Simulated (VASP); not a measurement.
Computed with PBE GGA with D4 dispersion, VASP's PBE PAW potentials (set 64) (plane waves; VASP).

VASP input:

**INCAR**
```
ALGO=Normal
EDIFF=1E-6
EDIFFG=-0.02
ENCUT=520
GGA=PE
IBRION=2
ISIF=3
ISMEAR=0
IVDW=13
LASPH=.TRUE.
LCHARG=.FALSE.
LREAL=.FALSE.
LWAVE=.FALSE.
NELM=100
NSW=60
PREC=Accurate
SIGMA=0.05
SYSTEM=Mg2Si
```

KPOINTS:
```
Automatic mesh
0
Gamma
6 6 6
0 0 0
```

File POSCAR:
```
Mg2Si
1
   -0.0000000000     3.1456761991     3.1456761991
    3.1456761991     0.0000000000     3.1456761991
    3.1456761991     3.1456761991     0.0000000000
Mg Si
2 1
Direct
  0.2500000000   0.2500000000   0.2500000000
  0.7500000000   0.7500000000   0.7500000000
  1.0000000000   1.0000000000   0.0000000000
```

POTCAR, in this order: Mg Si (PBE.64 set). Program: vasp_std.

What will the output report for the number of irreducible k-points (NKPTS), largest plane-wave count, number of space-group operations, FFT grid (NGX, NGY, NGZ)?

The number of irreducible k-points (NKPTS) is 16 and the largest plane-wave count comes out as 1694. The number of space-group operations is 48 and the FFT grid (NGX, NGY, NGZ) comes out as 36 × 36 × 36.

The compound is Mg2Si in the antifluorite structure. It was relaxed first. The start is the result of an earlier pass.
